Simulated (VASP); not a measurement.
Computed with HSE06 screened hybrid, VASP's PBE PAW potentials (set 64) (plane waves; VASP).

VASP input:

### INCAR
```
! general
SYSTEM   = CuZn35O36
PREC     = Normal
ENCUT    = 400
LREAL    = Auto
LASPH    = .TRUE.
ISYM     = 0
NELECT   = 646.0

! electronic loop
EDIFF    = 1E-5
NELM     = 50
NELMIN   = 4
ALGO     = Normal
LMAXMIX  = 4

! smearing
ISMEAR   = 0
SIGMA    = 0.05

! functional
GGA      = PE
LHFCALC  = .TRUE.
AEXX     = 0.25
HFSCREEN = 0.2
PRECFOCK = Fast

! ions
ISIF     = 0

! output
LWAVE    = .FALSE.
LCHARG   = .FALSE.
```

File POSCAR:
```
CuZn35O36
1
    4.9323206973    -8.5430314063     0.0000000000
    4.9323206973     8.5430314063     0.0000000000
    0.0000000000     0.0000000000    10.5847754337
Zn O Cu
35 36 1
Direct
  0.2221469846   0.1108864910   0.2504468181
  0.1110755948   0.2219841209   0.0004892362
  0.2222568589   0.1110950626   0.7508163258
  0.1112474961   0.2219692029   0.5008683024
  0.2225686515   0.4445959769   0.2496216809
  0.1110600060   0.5557683589   0.0004965469
  0.2222583515   0.4444943890   0.7508745070
  0.1110218812   0.5557968853   0.5008530294
  0.2221798952   0.7778981610   0.2504722992
  0.1111007394   0.8888714728   0.0005463784
  0.2223049087   0.7778357212   0.7508802018
  0.1110890119   0.8887128874   0.5009818550
  0.5555753689   0.1110647196   0.2502464198
  0.4443106881   0.2220559984   0.0006494851
  0.5556338893   0.1111799423   0.7509682496
  0.4439760233   0.2220181748   0.5009707864
  0.5550830243   0.4447195483   0.2501045126
  0.4446234425   0.5557356146   0.9997833553
  0.5556086595   0.4445126885   0.7507533517
  0.5552741711   0.7770693386   0.2505454906
  0.4443579013   0.8888860218   0.0009376467
  0.5557150981   0.7779400995   0.7507816783
  0.4441346088   0.8884607219   0.5010480889
  0.8888294747   0.1110551723   0.2502065331
  0.7777730656   0.2222428047   0.0007200196
  0.8890116436   0.1112898862   0.7509461902
  0.7777156882   0.2221872463   0.5010145781
  0.8888121135   0.4444558119   0.2502457371
  0.7779355574   0.5556877120   0.0007453134
  0.8888797265   0.4444397382   0.7508486972
  0.7770366420   0.5557335013   0.5008054315
  0.8891010953   0.7778329696   0.2504809205
  0.7779022353   0.8888994055   0.0008618459
  0.8889111321   0.7777122555   0.7508481933
  0.7776297706   0.8881992797   0.5010368575
  0.2222336957   0.1112077424   0.4404033235
  0.1111395839   0.2223714491   0.1905217482
  0.2223094658   0.1111664063   0.9400586416
  0.1114244002   0.2227278712   0.6898420252
  0.2224815364   0.4446120739   0.4396516094
  0.1111628508   0.5554766363   0.1905610378
  0.2221671009   0.4444115625   0.9398596572
  0.1113049024   0.5553754766   0.6898070381
  0.2224187354   0.7775442770   0.4403648191
  0.1111071505   0.8888182289   0.1904337686
  0.2223824902   0.7778216119   0.9401399666
  0.1111763249   0.8889045004   0.6901282014
  0.5551685024   0.1108528518   0.4404812911
  0.4446924003   0.2225671573   0.1907259762
  0.5554399081   0.1109982844   0.9402905455
  0.4446498005   0.2226485791   0.6898716627
  0.5542529123   0.4446578370   0.4400794879
  0.4443867070   0.5556319465   0.1895539340
  0.5556265561   0.4443810301   0.9397516777
  0.4445123210   0.5557380140   0.6897016172
  0.5548636752   0.7763042727   0.4404683857
  0.4447282745   0.8886277201   0.1909058606
  0.5556841555   0.7780009076   0.9398144339
  0.4446530482   0.8888058518   0.6898957331
  0.8887366935   0.1106695908   0.4404746961
  0.7777531225   0.2222076332   0.1907112965
  0.8889110468   0.1110350978   0.9402434876
  0.7778581764   0.2223138695   0.6901274194
  0.8885760710   0.4447218032   0.4404985299
  0.7772622618   0.5553173434   0.1907666575
  0.8889099175   0.4445363222   0.9401290402
  0.7773962617   0.5552999234   0.6897401513
  0.8885521202   0.7774834137   0.4403730385
  0.7772804278   0.8886122734   0.1908705841
  0.8887993393   0.7777164343   0.9402061848
  0.7776004843   0.8889066066   0.6899557030
  0.4432281790   0.5548440181   0.5003462048
```

File KPOINTS:
```
kpoints
0
G
 1 1 1
```

POTCAR, in this order: Zn O Cu (PBE.64 set). Program: vasp_gam. Read from the step before: WAVECAR.

Output of the run:

File OUTCAR:
```
 ion  position               nearest neighbor table
   1  0.222  0.111  0.250-  45 2.00  49 2.00  37 2.00  36 2.01
   2  0.111  0.222  0.000-  38 2.00  62 2.00  42 2.01  37 2.01
   3  0.222  0.111  0.751-  38 2.00  47 2.00  51 2.01  39 2.01
   4  0.111  0.222  0.501-  36 2.00  39 2.00  60 2.01  40 2.01
   5  0.223  0.445  0.250-  53 2.00  37 2.00  41 2.00  40 2.01
   6  0.111  0.556  0.000-  46 2.00  66 2.00  42 2.01  41 2.01
   7  0.222  0.444  0.751-  42 2.00  39 2.00  43 2.00  55 2.01
   8  0.111  0.556  0.501-  44 2.00  43 2.00  64 2.00  40 2.01
   9  0.222  0.778  0.250-  45 2.00  57 2.00  41 2.00  44 2.01
  10  0.111  0.889  0.001-  70 2.00  38 2.00  46 2.00  45 2.01
  11  0.222  0.778  0.751-  46 2.00  47 2.00  59 2.01  43 2.01
  12  0.111  0.889  0.501-  47 2.00  36 2.01  44 2.01  68 2.01
  13  0.556  0.111  0.250-  61 2.00  57 2.00  49 2.00  48 2.01
  14  0.444  0.222  0.001-  38 2.00  50 2.00  54 2.01  49 2.01
  15  0.556  0.111  0.751-  50 2.00  63 2.00  59 2.01  51 2.01
  16  0.444  0.222  0.501-  51 2.00  36 2.00  48 2.00  52 2.01
  17  0.555  0.445  0.250-  53 2.00  49 2.00  65 2.00  52 2.01
  18  0.445  0.556  1.000-  58 2.00  54 2.00  42 2.00  53 2.01
  19  0.556  0.445  0.751-  54 2.00  67 2.00  51 2.00  55 2.01
  20  0.555  0.777  0.251-  53 2.00  69 2.00  57 2.00  56 2.01
  21  0.444  0.889  0.001-  46 2.00  50 2.00  58 2.01  57 2.01
  22  0.556  0.778  0.751-  58 2.00  71 2.00  59 2.00  55 2.01
  23  0.444  0.888  0.501-  59 2.00  44 2.00  48 2.01  56 2.01
  24  0.889  0.111  0.250-  61 2.00  69 2.00  37 2.00  60 2.01
  25  0.778  0.222  0.001-  50 2.00  66 2.00  62 2.00  61 2.01
  26  0.889  0.111  0.751-  62 2.00  63 2.00  71 2.01  39 2.01
  27  0.778  0.222  0.501-  63 2.00  64 2.01  60 2.01  48 2.01
  28  0.889  0.444  0.250-  61 2.00  65 2.00  41 2.00  64 2.01
  29  0.778  0.556  0.001-  70 2.00  66 2.00  54 2.01  65 2.01
  30  0.889  0.444  0.751-  66 2.00  63 2.00  67 2.01  43 2.01
  31  0.777  0.556  0.501-  68 2.00  67 2.00  64 2.01  52 2.01
  32  0.889  0.778  0.250-  45 2.00  65 2.00  69 2.00  68 2.01
  33  0.778  0.889  0.001-  70 2.00  62 2.00  58 2.01  69 2.01
  34  0.889  0.778  0.751-  70 2.00  47 2.00  67 2.01  71 2.01
  35  0.778  0.888  0.501-  68 2.00  71 2.00  60 2.01  56 2.01
  36  0.222  0.111  0.440-   4 2.00  16 2.00  12 2.01   1 2.01
  37  0.111  0.222  0.191-   5 2.00  24 2.00   1 2.00   2 2.01
  38  0.222  0.111  0.940-   2 2.00  14 2.00   3 2.00  10 2.00
  39  0.111  0.223  0.690-   4 2.00   7 2.00   3 2.01  26 2.01
...
```

File OSZICAR:
```
       N       E                     dE             d eps       ncg     rms          rms(c)
DAV:   1    -0.408169754572E+03   -0.40817E+03   -0.23650E+01  1026   0.438E+01    0.103E+01
DAV:   2    -0.408149954331E+03    0.19800E-01   -0.12329E+01  1035   0.168E+01    0.532E+00
DAV:   3    -0.408578611421E+03   -0.42866E+00   -0.90286E+00  1098   0.191E+01    0.555E+00
DAV:   4    -0.408764200658E+03   -0.18559E+00   -0.62953E+00   918   0.283E+01    0.770E+00
DAV:   5    -0.408555110838E+03    0.20909E+00   -0.14780E+01   954   0.274E+01    0.699E+00
DAV:   6    -0.408395859392E+03    0.15925E+00   -0.76144E+00   873   0.506E+01    0.575E+00
DAV:   7    -0.408330989397E+03    0.64870E-01   -0.52858E+00  1053   0.220E+01    0.399E+00
DAV:   8    -0.408335791946E+03   -0.48025E-02   -0.21815E+00   882   0.247E+01    0.237E+00
DAV:   9    -0.408362057698E+03   -0.26266E-01   -0.72851E-01  1107   0.108E+01    0.114E+00
DAV:  10    -0.408389072660E+03   -0.27015E-01   -0.23789E-01  1206   0.515E+00    0.584E-01
DAV:  11    -0.408400758013E+03   -0.11685E-01   -0.70176E-02  1161   0.731E-01    0.692E-01
DAV:  12    -0.408403415586E+03   -0.26576E-02   -0.68598E-02   954   0.236E+00    0.820E-01
DAV:  13    -0.408403750279E+03   -0.33469E-03   -0.92086E-02   909   0.348E+00    0.857E-01
DAV:  14    -0.408402549223E+03    0.12011E-02   -0.91638E-02   918   0.355E+00    0.736E-01
DAV:  15    -0.408401629634E+03    0.91959E-03   -0.60365E-02   945   0.307E+00    0.607E-01
DAV:  16    -0.408400932550E+03    0.69708E-03   -0.35447E-02  1044   0.226E+00    0.443E-01
DAV:  17    -0.408400682551E+03    0.25000E-03   -0.17086E-02  1107   0.147E+00    0.322E-01
DAV:  18    -0.408400633477E+03    0.49074E-04   -0.78752E-03  1197   0.751E-01    0.233E-01
DAV:  19    -0.408400537453E+03    0.96024E-04   -0.31211E-03  1188   0.261E-01    0.186E-01
DAV:  20    -0.408400400929E+03    0.13652E-03   -0.15203E-03  1170   0.183E-01    0.161E-01
DAV:  21    -0.408400314119E+03    0.86810E-04   -0.15167E-03  1044   0.315E-01    0.139E-01
DAV:  22    -0.408400267005E+03    0.47115E-04   -0.13105E-03   999   0.359E-01    0.119E-01
DAV:  23    -0.408400258751E+03    0.82540E-05   -0.10189E-03  1026   0.322E-01    0.995E-02
DAV:  24    -0.408400275473E+03   -0.16722E-04   -0.69359E-04   999   0.268E-01    0.835E-02
DAV:  25    -0.408400300649E+03   -0.25176E-04   -0.44850E-04  1017   0.183E-01    0.715E-02
DAV:  26    -0.408400322365E+03   -0.21716E-04   -0.27639E-04   882   0.124E-01    0.635E-02
DAV:  27    -0.408400335952E+03   -0.13587E-04   -0.18769E-04   900   0.697E-02    0.577E-02
DAV:  28    -0.408400341752E+03   -0.57992E-05   -0.14117E-04   873   0.460E-02    0.525E-02
DAV:  29    -0.408400342438E+03   -0.68628E-06   -0.11094E-04   684   0.382E-02    0.473E-02
DAV:  30    -0.408400341616E+03    0.82201E-06   -0.10626E-04   702   0.361E-02    0.424E-02
DAV:  31    -0.408400340981E+03    0.63526E-06   -0.89966E-05   639   0.372E-02
   1 F= -.40840034E+03 E0= -.40840034E+03  d E =-.716458E-11
```

File OUTCAR:
```
------------------------ aborting loop because EDIFF is reached ----------------------------------------
  volume of cell :      892.02
      direct lattice vectors                 reciprocal lattice vectors
     4.932320697 -8.543031406  0.000000000     0.101372159 -0.058527234  0.000000000
     4.932320697  8.543031406  0.000000000     0.101372159  0.058527234  0.000000000
     0.000000000  0.000000000 10.584775434     0.000000000  0.000000000  0.094475316
  FREE ENERGIE OF THE ION-ELECTRON SYSTEM (eV)
  ---------------------------------------------------
  free  energy   TOTEN  =      -408.4003409806 eV

  energy  without entropy=     -408.4003409806  energy(sigma->0) =     -408.40034098

  exchange ACFDT corr.  =         0.00000000  see jH, gK, PRB 81, 115126
```
(Selected blocks of OUTCAR.)

The cell is charged, with a uniform compensating background. The supercell is sampled at Γ alone, which is coarse: total energies, pressure and levels can be off, energies of defects by several tenths of an eV.

The cell is a supercell with a defect, built from ZnO (wurtzite): Cu_Zn, charge +1. The cell's shape comes from a PBE relaxation. The run is not spin-polarised, so no state with unpaired spins was tried.
